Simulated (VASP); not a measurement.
An input for the unnamed code (written as the equivalent of a VASP run, and not itself run):

Unnamed-code input:
```yaml
crystal:
  lattice:
    - [2.0650000, -3.5766850, 0.0000000]
    - [2.0650000, 3.5766850, 0.0000000]
    - [0.0000000, 0.0000000, 5.7900000]
  atoms:
    - { symbol: Mn, position: [0.0000000, 0.0000000, 0.5000000], spin: 3.6 }
    - { symbol: Mn, position: [0.0000000, 0.0000000, 0.0000000], spin: 3.6 }
    - { symbol: Sb, position: [0.3333330, 0.6666670, 0.2500000] }
    - { symbol: Sb, position: [0.6666670, 0.3333330, 0.7500000] }
kpoints:
  mp_grid: { grid: [8, 8, 5] }
hamiltonian:
  xc: pbe
  pseudopotentials: { kind: paw }
  hubbard:
    sites:
      - { species: Mn, l: d, u_eff: 5 }
magnetization: { spin_polarized: true }
scf:
  occupations: { method: methfessel_paxton, width: 0.1 }
  max_iter: 100
output: { forces: true, stress: true, eigenvalues: true }
```

Problem. Translate this input to VASP (INCAR, KPOINTS, POSCAR, choice of POTCAR).

Solution. Several could match; the one computed here: 
INCAR:
```
ALGO = Normal
EDIFF = 1E-6
ENCUT = 400
GGA = PE
ISIF = 2
ISMEAR = 1
ISPIN = 2
LASPH = T
LCHARG = F
LDAU = T
LDAUJ = 0 0
LDAUL = 2 -1
LDAUPRINT = 1
LDAUTYPE = 2
LDAUU = 5.0 0
LMAXMIX = 2
LORBIT = 10
LREAL = F
LWAVE = F
MAGMOM = 2*3.6 2*0.0
NELM = 100
PREC = Accurate
SIGMA = 0.1
SYSTEM = MnSb
```

File KPOINTS:
```
Automatic
0
G
 8 8 5
0 0 0
```

**POSCAR**
```
MnSb
4.130
  0.5000000000  -0.8660254237   0.0000000000
  0.5000000000   0.8660254237   0.0000000000
  0.0000000000   0.0000000000   1.4019370460
Mn Sb
2 2
Cart
  0.0000000000   0.0000000000   0.7009685230
  0.0000000000   0.0000000000   0.0000000000
  0.5000000000   0.2886757186   0.3504842615
  0.5000000000  -0.2886757186   1.0514527845
```

POTCAR, in this order: Mn_pv Sb (PBE.64 set). Program: vasp_std.

What does not carry over: each code has its own PAW files, so the cut-off isn't converted (ENCUT is set for VASP's; basis.ecutwfc is left out, and the unnamed code then takes the one that its files recommend); the unnamed code stops its SCF on the density residual and VASP on the energy change (EDIFF); the +U projectors differ, so the same U acts differently.

The compound is MnSb in the NiAs type structure. The cell was not relaxed at this level. The run is one of a series of settings (LDAU = .TRUE., LDAUJ = 0 0, LDAUL = 2 -1, LDAUTYPE = 2, LDAUU = 5.0 0, LMAXMIX = 2 against the base run), some of them coarse on purpose.
